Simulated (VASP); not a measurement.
# MgSnSb$_{2}$ (II-IV-V2 ordering on zincblende lattice): gaps by functional in VASP

```
Mg Sn Sb
1.0
     2.31954    1.33918    7.47659
    -2.31954    1.33918    7.47659
     0.00000   -2.67837    7.47659
Mg Sn Sb
1 1 2
Direct
  0.00978 0.00978 0.00978
  0.49226 0.49226 0.49226
  0.36916 0.36916 0.36916
  0.87880 0.87880 0.87880
```

All runs share this cell. Band v is the last that the valence electrons fill when counted band by band, and c is the next. A negative gap between them is a band overlap, as in a metal.

```
 level  gap (eV)  least direct gap (eV)  pressure (GPa)
   PBE     -0.19                   0.00             1.2
   LDA     -0.23                   0.00            -1.6
PBEsol     -0.20                   0.00            -0.4
```

Cost: 3 timed runs behind this (inputs of 4 atoms) took 4.4 to 5.4 min of wall time each, on one MPI rank of Intel Xeon Platinum 8488C. The hosts were shared with other jobs, which can slow a run.
